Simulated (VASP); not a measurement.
# LaS (Fm-3m) in VASP: further runs

The runs below take LaS through single point, relaxation of cell and atoms, with r2SCAN.

Everything below comes from runs of VASP 6.6.1. Logs are shortened: lines on timing, memory, paths and dates and some standing lists are left out, and cuts for length are marked.

## (1) The cell of the first run

Symmetry: Fm-3m, No. 225, cubic system. The conventional cell has a = 5.889 Å, b = 5.889 Å, c = 5.889 Å, α = 90.00°, β = 90.00°, γ = 90.00°. La (site symmetry m-3m) has 6 S at 2.94 Å within 3.9 Å. S (site symmetry m-3m) has 6 La at 2.94 Å within 3.9 Å.

## (2) Single point, r2SCAN

POSCAR reads:

```
LaS
1.0
    0.0000000000      2.9442538636      2.9442538636
    2.9442538636      0.0000000000      2.9442538636
    2.9442538636      2.9442538636      0.0000000000
La S
1 1
Direct
    0.5000000000      0.5000000000      0.5000000000
    0.0000000000      0.0000000000      0.0000000000
```

INCAR.step1 reads:

```
SYSTEM = LaS
  PREC = Accurate
  ENCUT = 520
  ISMEAR = 0
  SIGMA = 0.1
  LREAL = .False.
  LASPH = .True.
  NELM = 60
  NBANDS = 16
  GGA = PE
  ALGO = Normal
  EDIFF = 1E-4
  LWAVE = .True.
  LCHARG = .False.
```

INCAR.step2 reads:

```
SYSTEM = LaS
  PREC = Accurate
  ENCUT = 520
  EDIFF = 1E-7
  ISMEAR = 0
  SIGMA = 0.1
  LREAL = .False.
  LASPH = .True.
  NELM = 60
  ALGO = Normal
  ISIF = 2
  LWAVE = .False.
  LCHARG = .False.
  METAGGA = R2SCAN
  LMIXTAU = .True.
  NBANDS = 16
  ISTART = 1
```

KPOINTS reads:

```
regular mesh
0
Gamma
  12 12 12
  0 0 0
```

Potentials or basis: VASP PAW PBE potentials, release 64 (La, S).

Started as:

```
$ cat potpaw_PBE.64/La/POTCAR potpaw_PBE.64/S/POTCAR > POTCAR
$ cp INCAR.step1 INCAR
$ mpirun -np 1 vasp_std > vasp.out
$ cp INCAR.step2 INCAR
$ mpirun -np 1 vasp_std > vasp.out
```

OUTCAR:

```text
SYSTEM = LaS
   PREC = Accurate
   ENCUT = 520
   EDIFF = 1E-7
   ISMEAR = 0
   LREAL = .False.
   LASPH = .True.
   NELM = 60
   ISIF = 2
   METAGGA = R2SCAN
   ISTART = 1

 ion  position               nearest neighbor table
   1  0.500  0.500  0.500-   2 2.94   2 2.94   2 2.94   2 2.94   2 2.94   2 2.94
   2  0.000  0.000  0.000-   1 2.94   1 2.94   1 2.94   1 2.94   1 2.94   1 2.94

  LATTYP: Found a face centered cubic cell.
 ALAT       =     5.8885077272

  Lattice vectors:

 A1 = (   0.0000000000,   2.9442538636,   2.9442538636)
 A2 = (   2.9442538636,   0.0000000000,   2.9442538636)
 A3 = (   2.9442538636,   2.9442538636,   0.0000000000)

Analysis of symmetry for initial positions (statically):
=====================================================================
 Subroutine PRICEL returns:
 Original cell was already a primitive cell.

 Routine SETGRP: Setting up the symmetry group for a
 face centered cubic supercell.

 Subroutine GETGRP returns: Found 48 space group operations
 (whereof 48 operations were pure point group operations)
 out of a pool of 48 trial point group operations.

The static configuration has the point symmetry O_h .

Analysis of symmetry for dynamics (positions and initial velocities):
=====================================================================
 Subroutine PRICEL returns:
 Original cell was already a primitive cell.

 Routine SETGRP: Setting up the symmetry group for a
 face centered cubic supercell.

 Subroutine GETGRP returns: Found 48 space group operations
 (whereof 48 operations were pure point group operations)
 out of a pool of 48 trial point group operations.

The dynamic configuration has the point symmetry O_h .

 Subroutine INISYM returns: Found 48 space group operations
 (whereof 48 operations are pure point group operations),
 and found     1 'primitive' translations

----------------------------------------------------------------------------------------

                                     Primitive cell

  volume of cell :      51.0453

  direct lattice vectors                    reciprocal lattice vectors
     0.000000000  2.944253864  2.944253864    -0.169822313  0.169822313  0.169822313
     2.944253864  0.000000000  2.944253864     0.169822313 -0.169822313  0.169822313
     2.944253864  2.944253864  0.000000000     0.169822313  0.169822313 -0.169822313

  length of vectors
     4.163803745  4.163803745  4.163803745     0.294140874  0.294140874  0.294140874

[... 80 lines left out ...]
   EDIFF  = 0.1E-06   stopping-criterion for ELM
   LREAL  =      F    real-space projection
   EDIFFG = 0.1E-05   stopping-criterion for IOM
   NSW    =      0    number of steps for IOM
   IBRION =     -1    ionic relax: 0-MD 1-quasi-New 2-CG
   NFREE  =      0    steps in history (QN), initial steepest desc. (CG)
   ISIF   =      2    stress and relaxation
   ISYM   =      2    0-nonsym 1-usesym 2-fastsym
   POTIM  = 0.5000    time-step for ionic-motion
   TEBEG  =    0.0;   TEEND  =   0.0 temperature during run
   PSTRESS=    0.0 pullay stress
   NELECT =      17.0000    total number of electrons
   NUPDOWN=      -1.0000    fix difference up-down
   EMIN   =  10.00;   EMAX   =-10.00  energy-range for DOS
   EFERMI =   0.00;   METHOD = LEGACY
   ISMEAR =     0;   SIGMA  =   0.10  broadening in eV -4-tet -1-fermi 0-gaus
   EFERMI_NEDOS =   21; number of points for ismear=-14 and -15
   IALGO  =     38    algorithm
   IMIX   =      4    mixing-type and parameters
     AMIX     =   0.40;   BMIX     =  1.00
     AMIX_MAG =   1.60;   BMIX_MAG =  1.00
  volume/ion in A,a.u.               =      25.52       172.24
  Fermi-wavevector in a.u.,A,eV,Ry     =   1.134765  2.144395 17.520104  1.287691
  Thomas-Fermi vector in A             =   2.271469
   LORBIT       =      0    0 simple, 1 ext, 2 COOP (PROOUT), +10 PAW based schemes
   METAGGA = R2SCAN    functional components
   LHFCALC =     F    Hartree Fock is set to
   AEXX    =    0.0000 exact exchange contribution
   IVDW    =     0    specifies the selected vdW correction
   LEPSILON=     F    determine dielectric tensor
   LRPA    =     F    only Hartree local field effects (RPA)
 non-spin polarized calculation
 Gauss-broadening in eV      SIGMA  =   0.10
  energy-cutoff  :      520.00
  volume of cell :       51.05
 maximum number of plane-waves:      1391
   NGX = 15   NGY = 15   NGZ = 15

 number of electron      16.9999999 magnetization

 Free energy of the ion-electron system (eV)
  ---------------------------------------------------
  ext. energy  EPLUGINS =         0.00000000
  ---------------------------------------------------
  free energy    TOTEN  =       -42.63703829 eV

  energy without entropy =      -42.63244610  energy(sigma->0) =      -42.63474219

 E-fermi :   8.9952     XC(G=0): -10.5084

 val. band max:        8.9906402429   @ k =  -0.3333   0.4167   0.1667
 cond. band min:       9.0364994266   @ k =  -0.0833   0.0833   0.0000
 fundamental gap:      0.0458591836
 Fermi energy:         8.9951579588

 k-point     1 :       0.0000    0.0000    0.0000
  band No.  band energies     occupation
      1     -25.5072      2.00000
      2      -8.5993      2.00000
      3      -8.5993      2.00000
      4      -8.5993      2.00000
      5      -5.7820      2.00000
      6       5.2849      2.00000
[... 433 lines left out ...]
      3      -8.8031      2.00000
      4      -8.6803      2.00000
      5      -4.5640      2.00000
      6       3.2219      2.00000
[... 8 lines left out ...]
     15      11.1631      0.00000
     16      11.6796      0.00000

 [... further k-points ...]

------------------------ aborting loop because EDIFF is reached ----------------------------------------

  FORCE on cell =-STRESS in cart. coord.  units (eV):
  Direction    XX          YY          ZZ          XY          YZ          ZX
  --------------------------------------------------------------------------------------
  -------------------------------------------------------------------------------------
  Total       -0.0783582     -0.0783582     -0.0783582      0.0000000      0.0000000     -0.0000000
  in kB       -2.4594559     -2.4594559     -2.4594559      0.0000000      0.0000000     -0.0000000
  external PRESSURE =      -2.4594559 kB  Pullay stress =       0.0000000 kB

 VOLUME and BASIS-vectors are now :
 -----------------------------------------------------------------------------
  energy-cutoff  :      520.00
  volume of cell :       51.05
      direct lattice vectors                 reciprocal lattice vectors
     0.000000000  2.944253864  2.944253864    -0.169822313  0.169822313  0.169822313
     2.944253864  0.000000000  2.944253864     0.169822313 -0.169822313  0.169822313
     2.944253864  2.944253864  0.000000000     0.169822313  0.169822313 -0.169822313

 POSITION                                       TOTAL-FORCE (eV/Angst)
 -----------------------------------------------------------------------------------
      2.94425      2.94425      2.94425        -0.000000      0.000000     -0.000000
      0.00000      0.00000      0.00000         0.000000      0.000000      0.000000
 -----------------------------------------------------------------------------------
    total drift:                                0.000000     -0.000000      0.000000

  FREE ENERGIE OF THE ION-ELECTRON SYSTEM (eV)
  ---------------------------------------------------
  free  energy   TOTEN  =       -42.6370382892 eV

  energy  without entropy=      -42.6324460962  energy(sigma->0) =      -42.63474219
```

OUTCAR.step1:

```text
SYSTEM = LaS
   PREC = Accurate
   ENCUT = 520
   ISMEAR = 0
   LREAL = .False.
   LASPH = .True.
[... 677 lines left out ...]
      2.94425      2.94425      2.94425        -0.000000     -0.000000     -0.000000
      0.00000      0.00000      0.00000         0.000000      0.000000      0.000000
 -----------------------------------------------------------------------------------
    total drift:                                0.000000     -0.000000     -0.000000

  FREE ENERGIE OF THE ION-ELECTRON SYSTEM (eV)
  ---------------------------------------------------
  free  energy   TOTEN  =       -13.3521843745 eV

  energy  without entropy=      -13.3471746955  energy(sigma->0) =      -13.34967953
```

OSZICAR.step1:

```text
N       E                     dE             d eps       ncg     rms          rms(c)
DAV:   1     0.133238178355E+03    0.13324E+03   -0.61528E+03  2328   0.136E+03
DAV:   2     0.245864566502E+01   -0.13078E+03   -0.11508E+03  2832   0.212E+02
DAV:   3    -0.125815775132E+02   -0.15040E+02   -0.14505E+02  3344   0.956E+01
DAV:   4    -0.134918199643E+02   -0.91024E+00   -0.89541E+00  4064   0.175E+01
DAV:   5    -0.135193486492E+02   -0.27529E-01   -0.27525E-01  3144   0.275E+00    0.479E+00
DAV:   6    -0.133479895671E+02    0.17136E+00   -0.55236E-01  3392   0.343E+00    0.343E+00
DAV:   7    -0.133460958034E+02    0.18938E-02   -0.12755E-01  3728   0.242E+00    0.163E+00
DAV:   8    -0.133524554379E+02   -0.63596E-02   -0.22961E-02  4064   0.130E+00    0.245E-01
DAV:   9    -0.133522000917E+02    0.25535E-03   -0.29413E-03  3976   0.574E-01    0.961E-02
DAV:  10    -0.133521843745E+02    0.15717E-04   -0.18145E-04  2512   0.112E-01
   1 F= -.13352184E+02 E0= -.13349680E+02  d E =-.500968E-02
```

Run time: 1.8 min. Hardware: 1 thread of Intel Xeon 6975P-C (Granite Rapids), shared host; peak memory 0.23 GiB.

Results:

```
Free energy            : -42.6370 eV
Pressure               : -0.2 GPa
Band gap on the k mesh : zero (an odd number of electrons rules out a gap without spin polarisation)
```

Caveat: the PAW data sets were made with another functional, which shifts forces and pressure a little; spin-orbit coupling is left out, which moves the levels of the heavy elements.

## (3) Relaxation of cell and atoms, r2SCAN

This run uses another cell than the first one, of 24.92 Å³/atom.

POSCAR reads:

```
LaS
1.0
    0.0000000000      2.9210009391      2.9210009391
    2.9210009391      0.0000000000      2.9210009391
    2.9210009391      2.9210009391      0.0000000000
La S
1 1
Direct
    0.5000000000      0.5000000000      0.5000000000
    0.0000000000      0.0000000000      0.0000000000
```

INCAR.step1 reads:

```
  PREC = Accurate
  ENCUT = 600
  ISMEAR = 0
  SIGMA = 0.1
  LREAL = False
  LASPH = True
  NELM = 60
  GGA = PE
  ALGO = Normal
  EDIFF = 1E-4
  LWAVE = True
  LCHARG = False
```

INCAR.step2 reads:

```
  PREC = Accurate
  ENCUT = 600
  EDIFF = 1E-6
  ISMEAR = 0
  SIGMA = 0.1
  LREAL = False
  LASPH = True
  NELM = 60
  ALGO = Normal
  ISIF = 3
  LWAVE = False
  LCHARG = False
  METAGGA = R2SCAN
  LMIXTAU = True
  IBRION = 2
  NSW = 100
  EDIFFG = -0.005
  ISTART = 1
```

KPOINTS reads:

```
Automatic mesh
0
Gamma
  12 12 12
```

Potentials or basis: VASP PAW PBE potentials, release 64 (La, S).

Started as:

```
$ cat potpaw_PBE.64/La/POTCAR potpaw_PBE.64/S/POTCAR > POTCAR
$ cp INCAR.step1 INCAR
$ mpirun -np 1 vasp_std > vasp.out
$ cp INCAR.step2 INCAR
$ mpirun -np 1 vasp_std > vasp.out
```

Run time: 5.6 min. Hardware: 1 thread of Intel Xeon 6975P-C (Granite Rapids), shared host; peak memory 0.28 GiB.

It converged, with:

```yaml
Free_energy: -42.6377 eV
Relaxed_volume: 25.45 Å³/atom
Relaxed_cell: a = 4.160 Å, b = 4.160 Å, c = 4.160 Å, α = 60.00°, β = 60.00°, γ = 60.00°
Space_group_after_relaxing_to_0.1_Å: Fm-3m (No. 225)
Energy_gained_by_relaxing: 3.0 meV/atom
Ionic_steps: 3
Pressure_after_relaxing: 0.0 GPa
Band_gap_on_the_k_mesh: zero (an odd number of electrons rules out a gap without spin polarisation)
```

Step by step:
```tsv
step	energy change (eV)	largest force (eV/Å)	pressure (GPa)	volume (Å³)
1	0.0000	0.0000	1.86	49.85
2	-0.0005	0.0000	-1.65	51.96
3	-0.0060	0.0000	0.00	50.91
```

Final structure:
```xyz
2
Lattice="0.0000 2.9416 2.9416 2.9416 0.0000 2.9416 2.9416 2.9416 0.0000" Properties=species:S:1:pos:R:3 pbc="T T T"
La    2.9416    2.9416    2.9416
S     0.0000    0.0000    0.0000
```

Levels at points of the mesh, in eV from the Fermi level:
| k point | band 6 | band 7 | band 8 | band 9 | band 10 | band 11 |
| --- | --- | --- | --- | --- | --- | --- |
| (0.00, 0.00, 0.00) | -3.71 | -3.71 | -3.71 | 0.17 | 0.17 | 0.17 |
| (0.50, 0.00, 0.00) | -6.14 | -5.18 | -5.18 | 1.24 | 1.66 | 1.66 |
| (0.50, 0.50, 0.00) | -4.17 | -3.78 | -3.78 | -1.91 | 1.86 | 1.87 |

Caveat: the PAW data sets were made with another functional, which shifts forces and pressure a little; spin-orbit coupling is left out, which moves the levels of the heavy elements.

## (4) Single point, r2SCAN

POSCAR reads:

```
LaS
1.0
    4.1638037450      0.0000000000      0.0000000000
    0.0000000000      5.8885077272      0.0000000000
    2.0819018725      2.9442538636      2.0819018725
La S
1 1
Direct
    0.0000000000      0.5000000000      0.0000000000
    0.0000000000      0.0000000000      0.0000000000
```

INCAR.step1 reads:

```
PREC = Accurate ; ENCUT = 520
ISMEAR = 0 ; SIGMA = 0.1
LREAL = False ; LASPH = True
NELM = 60 ; ISYM = 0
NBANDS = 16 ; GGA = PE
ALGO = Normal ; EDIFF = 1E-4
LWAVE = True ; LCHARG = False
```

INCAR.step2 reads:

```
PREC = Accurate ; ENCUT = 520
EDIFF = 1E-6 ; ISMEAR = 0
SIGMA = 0.1 ; LREAL = False
LASPH = True ; NELM = 60
ALGO = Normal ; ISIF = 2
LWAVE = False ; LCHARG = True
METAGGA = R2SCAN ; LMIXTAU = True
LELF = True ; LVHAR = True
ISYM = 0 ; NBANDS = 16
ISTART = 1
```

KPOINTS reads:

```
regular mesh
0
Gamma
  8 6 16
```

Started as:

```
$ cat potpaw_PBE.64/La/POTCAR potpaw_PBE.64/S/POTCAR > POTCAR
$ cp INCAR.step1 INCAR
$ mpirun -np 1 vasp_std > vasp.out
$ cp INCAR.step2 INCAR
$ mpirun -np 1 vasp_std > vasp.out
```

It took 13 min on 1 thread of Intel Xeon 6975P-C (Granite Rapids), shared host; peak memory 0.53 GiB.

The run converged. Its results:

```yaml
Free_energy: -42.6378 eV
Pressure: -0.2 GPa
Band_gap_on_the_k_mesh: zero (an odd number of electrons rules out a gap without spin polarisation)
```

Levels at points of the mesh, in eV from the Fermi level:
```tsv
k point	band 6	band 7	band 8	band 9	band 10	band 11
(0.00, 0.00, 0.00)	-3.71	-3.71	-3.71	0.17	0.17	0.17
(0.50, 0.00, 0.00)	-4.18	-3.78	-3.78	-1.90	1.85	1.86
(0.00, 0.50, 0.00)	-6.14	-5.17	-5.17	1.23	1.65	1.65
(0.50, 0.50, 0.00)	-6.14	-5.17	-5.17	1.23	1.65	1.65
(0.00, 0.00, 0.50)	-4.18	-3.78	-3.78	-1.90	1.86	1.86
(0.50, 0.00, 0.50)	-4.18	-3.78	-3.78	-1.90	1.85	1.86
(0.00, 0.50, 0.50)	-6.13	-5.17	-5.17	1.23	1.65	1.65
(0.50, 0.50, 0.50)	-6.14	-5.17	-5.17	1.23	1.65	1.65
```

Caveat: the PAW data sets were made with another functional, which shifts forces and pressure a little; spin-orbit coupling is left out, which moves the levels of the heavy elements.

## (5) Overview

| task | cell | k mesh | cutoff (eV) | gap on the mesh (eV) | pressure (GPa) |
| --- | --- | --- | --- | --- | --- |
| single point | a = 4.164 Å, angles 60.0°, 2 atoms | 12 × 12 × 12 | 520 | none | -0.2 |
| relaxation of cell and atoms | relaxed from a = 4.131 Å, angles 60.0°, 2 atoms | 12 × 12 × 12 | 600 | none | 0.0 |
| single point | a = 4.164, b = 5.889 Å, angles 45.0, 60.0, 90.0°, 2 atoms | 8 × 6 × 16 | 520 | none | -0.2 |

Alike in all rows: level r2SCAN; potentials or basis VASP PAW PBE potentials, release 64 (La, S); no spin polarisation; smearing gaussian 0.1 eV.

Caveats: the PAW data sets were made with another functional, which shifts forces and pressure a little; spin-orbit coupling is left out, which moves the levels of the heavy elements.

Total energies depend on the potentials used, so only differences within one code and one set of settings carry meaning.

The gap in the log of VASP goes by the Fermi energy; the results here count the filled bands.